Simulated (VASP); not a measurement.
# CaMg (R-3m) in VASP: settings compared

Aim: see how the results for CaMg move with the level of theory and the settings. Levels: PBE, RPBE. Tasks: relaxation of cell and atoms, relaxation of the atoms.

All numbers are computed with VASP 6.6.1; they aren't measurements. Logs are shortened: lines on timing, memory, paths and dates and some standing lists are left out, and cuts for length are marked.

## 1. The crystal as given

Symmetry: R-3m, No. 166, trigonal system. The conventional cell has a = 7.907 Å, b = 7.907 Å, c = 13.526 Å, α = 90.00°, β = 90.00°, γ = 120.00°. Around Ca (site symmetry -3m) lie 2 Mg at 3.37 Å. Ca (site symmetry -3m) has 2 Mg at 3.39 Å as nearest neighbours. Around Mg (site symmetry 3m) lie 2 Ca at 3.37 to 3.39 Å.

The cell was built by a generator and needn't be a form met in nature.

## 2. Relaxation of cell and atoms, PBE

INCAR reads:

```
ALGO = Normal
EDIFF = 1E-6
EDIFFG = -0.02
ENCUT = 600
GGA = PE
IBRION = 2
ISIF = 3
ISMEAR = 1
LASPH = T
LCHARG = F
LREAL = F
LWAVE = F
NELM = 60
NSW = 60
PREC = Accurate
SIGMA = 0.2
```

KPOINTS reads:

```
k-points
0
Gamma
  5 5 5
```

POSCAR reads:

```
CaMg
1.0
    3.9536204600      2.2826238300      4.5085705800
   -3.9536204600      2.2826238300      4.5085705800
    0.0000000000     -4.5652476700      4.5085705800
Ca Mg
2 2
Direct
    0.0000000000      0.0000000000      0.0000000000
    0.5000000000      0.5000000000      0.5000000000
    0.2490698000      0.2490698000      0.2490698000
    0.7509302000      0.7509302000      0.7509302000
```

Potentials or basis: VASP PAW PBE potentials, release 64 (Ca_sv, Mg).

Command:

```bash
> cat potpaw_PBE.64/Ca_sv/POTCAR potpaw_PBE.64/Mg/POTCAR > POTCAR
> mpirun -np 1 vasp_std > vasp.out
```

OUTCAR:

```text
EDIFF = 1E-6
   EDIFFG = -0.02
   ENCUT = 600
   GGA = PE
   IBRION = 2
   ISIF = 3
   ISMEAR = 1
   LASPH = T
   LREAL = F
   NELM = 60
   NSW = 60
   PREC = Accurate

 ion  position               nearest neighbor table
   1  0.000  0.000  0.000-   3 3.37   4 3.37
   2  0.500  0.500  0.500-   3 3.39   4 3.39
   3  0.249  0.249  0.249-   1 3.37   2 3.39
   4  0.751  0.751  0.751-   1 3.37   2 3.39

  LATTYP: Found a trigonal (rhomboedric) cell.
 ALAT       =     6.4162835790
 COS(alpha) =     0.2406310302

  Lattice vectors:

 A1 = (   3.9536204600,   2.2826238300,   4.5085705800)
 A2 = (  -3.9536204600,   2.2826238300,   4.5085705800)
 A3 = (   0.0000000000,  -4.5652476700,   4.5085705800)

Analysis of symmetry for initial positions (statically):
=====================================================================
 Subroutine PRICEL returns:
 Original cell was already a primitive cell.

 Routine SETGRP: Setting up the symmetry group for a
 trigonal (rhombohedral) supercell.

 Subroutine GETGRP returns: Found 12 space group operations
 (whereof 12 operations were pure point group operations)
 out of a pool of 12 trial point group operations.

The static configuration has the point symmetry D_3d.

Analysis of symmetry for dynamics (positions and initial velocities):
=====================================================================
 Subroutine PRICEL returns:
 Original cell was already a primitive cell.

 Routine SETGRP: Setting up the symmetry group for a
 trigonal (rhombohedral) supercell.

 Subroutine GETGRP returns: Found 12 space group operations
 (whereof 12 operations were pure point group operations)
 out of a pool of 12 trial point group operations.

The dynamic configuration has the point symmetry D_3d.

 Subroutine INISYM returns: Found 12 space group operations
 (whereof 12 operations are pure point group operations),
 and found     1 'primitive' translations

----------------------------------------------------------------------------------------

                                     Primitive cell

  volume of cell :     244.1290

  direct lattice vectors                    reciprocal lattice vectors
     3.953620460  2.282623830  4.508570580     0.126466363  0.073015389  0.073933263
    -3.953620460  2.282623830  4.508570580    -0.126466363  0.073015389  0.073933263
     0.000000000 -4.565247670  4.508570580     0.000000000 -0.146030778  0.073933263

  length of vectors
     6.416283579  6.416283579  6.416283579     0.163679917  0.163679917  0.163679917

  position of ions in fractional coordinates (direct lattice)
     0.000000000  0.000000000  0.000000000
     0.500000000  0.500000000  0.500000000
     0.249069800  0.249069800  0.249069800
     0.750930200  0.750930200  0.750930200

  ion indices of the primitive-cell ions
   primitive index   ion index
                 1           1
                 2           2
                 3           3
                 4           4

----------------------------------------------------------------------------------------

 KPOINTS: k-points

Automatic generation of k-mesh.
 Grid dimensions read from file:
 generate k-points for:    5    5    5

 Generating k-lattice:

  Cartesian coordinates                     Fractional coordinates (reciprocal lattice)
     0.025293273  0.014603078  0.014786653     0.200000000  0.000000000  0.000000000
    -0.025293273  0.014603078  0.014786653     0.000000000  0.200000000  0.000000000
     0.000000000 -0.029206156  0.014786653     0.000000000  0.000000000  0.200000000

  Length of vectors
     0.032735983  0.032735983  0.032735983

  Shift w.r.t. Gamma in fractional coordinates (k-lattice)
     0.000000000  0.000000000  0.000000000

 Subroutine IBZKPT returns following result:
 ===========================================

 Found     19 irreducible k-points:

 Following reciprocal coordinates:
            Coordinates               Weight
  0.000000  0.000000  0.000000      1.000000
  0.200000  0.000000  0.000000      6.000000
  0.400000  0.000000  0.000000      6.000000
  0.200000  0.200000  0.000000      6.000000
  0.400000  0.200000  0.000000     12.000000
 -0.400000  0.200000 -0.000000     12.000000
[... 11 lines left out ...]
  0.400000  0.400000  0.400000      2.000000
 -0.400000  0.400000  0.400000      6.000000
   k-points           NKPTS =     19   k-points in BZ     NKDIM =     19   number of bands    NBANDS=     16
   number of dos      NEDOS =    301   number of ions     NIONS =      4
   total plane-waves  NPLWV = 157464
   dimension x,y,z NGX =    54 NGY =   54 NGZ =   54
   dimension x,y,z NGXF=   108 NGYF=  108 NGZF=  108
   ions per type =               2   2
   NGX,Y,Z   is equivalent  to a cutoff of  13.99, 13.99, 13.99 a.u.
   NGXF,Y,Z  is equivalent  to a cutoff of  27.98, 27.98, 27.98 a.u.
 SYSTEM =  unknown system
   PREC   = accura    normal or accurate (medium, high low for compatibility)
   ISTART =      0    job   : 0-new  1-cont  2-samecut
   ICHARG =      2    charge: 1-file 2-atom 10-const
   ISPIN  =      1    spin polarized calculation?
   LNONCOLLINEAR =      F non collinear calculations
   LSORBIT =      F    spin-orbit coupling
   LASPH  =      T    aspherical Exc in radial PAW
   ENCUT  =  600.0 eV  44.10 Ry    6.64 a.u.  12.81 12.81 12.81*2*pi/ulx,y,z
   NELM   =     60;   NELMIN=  2; NELMDL= -5     # of ELM steps
   EDIFF  = 0.1E-05   stopping-criterion for ELM
   LREAL  =      F    real-space projection
   EDIFFG = -.2E-01   stopping-criterion for IOM
   NSW    =     60    number of steps for IOM
   IBRION =      2    ionic relax: 0-MD 1-quasi-New 2-CG
   NFREE  =      1    steps in history (QN), initial steepest desc. (CG)
   ISIF   =      3    stress and relaxation
   ISYM   =      2    0-nonsym 1-usesym 2-fastsym
   POTIM  = 0.5000    time-step for ionic-motion
   TEBEG  =    0.0;   TEEND  =   0.0 temperature during run
   PSTRESS=    0.0 pullay stress
   NELECT =      24.0000    total number of electrons
   NUPDOWN=      -1.0000    fix difference up-down
   EMIN   =  10.00;   EMAX   =-10.00  energy-range for DOS
   EFERMI =   0.00;   METHOD = LEGACY
   ISMEAR =     1;   SIGMA  =   0.20  broadening in eV -4-tet -1-fermi 0-gaus
   EFERMI_NEDOS =   21; number of points for ismear=-14 and -15
   IALGO  =     38    algorithm
   IMIX   =      4    mixing-type and parameters
     AMIX     =   0.40;   BMIX     =  1.00
     AMIX_MAG =   1.60;   BMIX_MAG =  1.00
  volume/ion in A,a.u.               =      61.03       411.87
  Fermi-wavevector in a.u.,A,eV,Ry     =   0.755565  1.427812  7.767283  0.570879
  Thomas-Fermi vector in A             =   1.853489
   LORBIT       =      0    0 simple, 1 ext, 2 COOP (PROOUT), +10 PAW based schemes
   GGA     = PE    functional components
   LHFCALC =     F    Hartree Fock is set to
   AEXX    =    0.0000 exact exchange contribution
   IVDW    =     0    specifies the selected vdW correction
   LEPSILON=     F    determine dielectric tensor
   LRPA    =     F    only Hartree local field effects (RPA)
 conjugate gradient relaxation of ions
 non-spin polarized calculation
 Methfessel and Paxton  Order N= 1 SIGMA  =   0.20
  energy-cutoff  :      600.00
  volume of cell :      244.13
 maximum number of plane-waves:      8169
 NGX is ok and might be reduce to    54
   NGX = 25   NGY = 25   NGZ = 25

--------------------------------------- Ionic step        1  -------------------------------------------

 number of electron      23.9999997 magnetization

 Free energy of the ion-electron system (eV)
  ---------------------------------------------------
  ext. energy  EPLUGINS =         0.00000000
  ---------------------------------------------------
  free energy    TOTEN  =        -3.98451983 eV

  energy without entropy =       -3.98476071  energy(sigma->0) =       -3.98460013

------------------------ aborting loop because EDIFF is reached ----------------------------------------

  FORCE on cell =-STRESS in cart. coord.  units (eV):
  Direction    XX          YY          ZZ          XY          YZ          ZX
  --------------------------------------------------------------------------------------
  -------------------------------------------------------------------------------------
  Total       -5.6689345     -5.6689344     -0.7665943      0.0000000      0.0000000      0.0000000
  in kB      -37.2042515    -37.2042514     -5.0310280      0.0000000      0.0000000      0.0000000
  external PRESSURE =     -26.4798437 kB  Pullay stress =       0.0000000 kB
[... 95 lines left out ...]
  FREE ENERGIE OF THE ION-ELECTRON SYSTEM (eV)
  ---------------------------------------------------
  free  energy   TOTEN  =        -6.4020221618 eV

  energy  without entropy=       -6.4039217789  energy(sigma->0) =       -6.40265537

 E-fermi :   4.6039     XC(G=0):  -9.8000

 val. band max:        4.5332512553   @ k =  -0.2000   0.2000   0.0000
 cond. band min:       4.6434582989   @ k =  -0.4000   0.4000   0.4000
 fundamental gap:      0.1102070436
 Fermi energy:         4.6039147724

 k-point     1 :       0.0000    0.0000    0.0000
  band No.  band energies     occupation
      1     -35.8239      2.00000
      2     -35.7312      2.00000
      3     -17.0544      2.00000
      4     -17.0544      2.00000
      5     -17.0474      2.00000
      6     -16.8326      2.00000
[... 8 lines left out ...]
     15       7.3188     -0.00000
     16       9.0267      0.00000
[... 325 lines left out ...]
  band No.  band energies     occupation
      1     -35.7798      2.00000
      2     -35.7738      2.00000
      3     -17.0911      2.00000
      4     -17.0063      2.00000
      5     -16.9962      2.00000
      6     -16.8923      2.00000
[... 8 lines left out ...]
     15       6.7435     -0.00000
     16       6.9815     -0.00000

[... ionic steps 4 to 9 ...]

--------------------------------------- Ionic step       10  -------------------------------------------

 number of electron      24.0000001 magnetization

------------------------ aborting loop because EDIFF is reached ----------------------------------------

  FORCE on cell =-STRESS in cart. coord.  units (eV):
  Direction    XX          YY          ZZ          XY          YZ          ZX
  --------------------------------------------------------------------------------------
  -------------------------------------------------------------------------------------
  Total        0.5028733      0.5028733      0.2612403      0.0000000     -0.0000000      0.0000000
  in kB        6.5820715      6.5820715      3.4193545      0.0000000     -0.0000000      0.0000000
  external PRESSURE =       5.5278325 kB  Pullay stress =       0.0000000 kB
[... 61 lines left out ...]
  energy  without entropy=       -7.1795352944  energy(sigma->0) =       -7.18004520

--------------------------------------- Ionic step       12  -------------------------------------------

 number of electron      24.0000002 magnetization

 Free energy of the ion-electron system (eV)
  ---------------------------------------------------
  ext. energy  EPLUGINS =         0.00000000
  ---------------------------------------------------
  free energy    TOTEN  =        -7.18044252 eV

  energy without entropy =       -7.17992379  energy(sigma->0) =       -7.18026961

 E-fermi :   2.1062     XC(G=0):  -8.1575

 val. band max:        2.0220931866   @ k =   0.2000   0.2000   0.2000
 cond. band min:       2.1162523959   @ k =  -0.4000   0.2000  -0.0000
 fundamental gap:      0.0941592093
 Fermi energy:         2.1061693176

 k-point     1 :       0.0000    0.0000    0.0000
  band No.  band energies     occupation
      1     -39.3628      2.00000
      2     -39.3513      2.00000
      3     -20.3940      2.00000
      4     -20.3940      2.00000
      5     -20.3938      2.00000
      6     -20.3420      2.00000
[... 8 lines left out ...]
     15       3.5488     -0.00000
     16       4.8632     -0.00000
[... 371 lines left out ...]
  FREE ENERGIE OF THE ION-ELECTRON SYSTEM (eV)
  ---------------------------------------------------
  free  energy   TOTEN  =        -7.1804425242 eV

  energy  without entropy=       -7.1799237884  energy(sigma->0) =       -7.18026961

 reached required accuracy - stopping structural energy minimisation
```

Wall time 11 min (1 thread of Intel Xeon Platinum 8559C (Emerald Rapids), shared host); peak memory 0.5 GiB.

What came out:

```
Free energy                            : -7.1804 eV
Relaxed volume                         : 31.26 Å³/atom
Relaxed cell                           : a = 5.615 Å, b = 5.615 Å, c = 5.615 Å, α = 59.95°, β = 59.95°, γ = 59.95°
Space group after relaxing (to 0.05 Å) : Pm-3m (No. 221)
Energy gained by relaxing              : 799.0 meV/atom
Ionic steps                            : 12
Pressure after relaxing                : 0.0 GPa
Largest force after relaxing           : 0.008 eV/Å
Band gap on the k mesh                 : none (metal or under the smearing width)
```

Forces in eV/Å, atoms in the order of the input:
```
Ca   0.000  0.000  0.000
Ca   0.000  0.000  0.000
Mg   0.000  0.000  0.008
Mg   0.000  0.000 -0.008
```

The path:
```
step  energy change (eV)  largest force (eV/Å)  pressure (GPa)  volume (Å³)
   1              0.0000                0.0279           -2.65       244.13
   2             -0.8486                0.0268           -3.17       209.93
   3             -2.4175                0.0217           -3.11       158.22
   4             -0.1955                0.0167           27.53        78.20
   5             -2.9812                0.0204           -1.53       136.16
   6             -3.1196                0.0191            1.87       117.37
   7             -3.1316                0.0193            0.78       121.92
   8             -3.1307                0.0192            1.23       119.94
   9             -3.1902                0.0106            0.63       122.07
  10             -3.1910                0.0094            0.55       122.41
  11             -3.1958                0.0078           -0.10       125.51
  12             -3.1959                0.0080           -0.01       125.05
```

Final structure:
```yaml
crystal:
  lattice:
    - [2.80545, 1.61973, 4.58649]
    - [-2.80545, 1.61973, 4.58649]
    - [0.00000, -3.23946, 4.58649]
  atoms:
    - { symbol: Ca, position: [0.00000, 0.00000, 0.00000] }
    - { symbol: Ca, position: [0.50000, 0.50000, 0.50000] }
    - { symbol: Mg, position: [0.24969, 0.24969, 0.24969] }
    - { symbol: Mg, position: [0.75031, 0.75031, 0.75031] }
```

Levels at points of the mesh, in eV from the Fermi level:
```csv
k point,band 10,band 11,band 12,band 13,band 14,band 15
"(0.00, 0.00, 0.00)",-0.24,-0.23,-0.23,1.09,1.09,1.44
```

Caveat: the volume moved by over 15 % at a fixed basis, so the end points are rough.

(Part 1 of 2 ends here.)
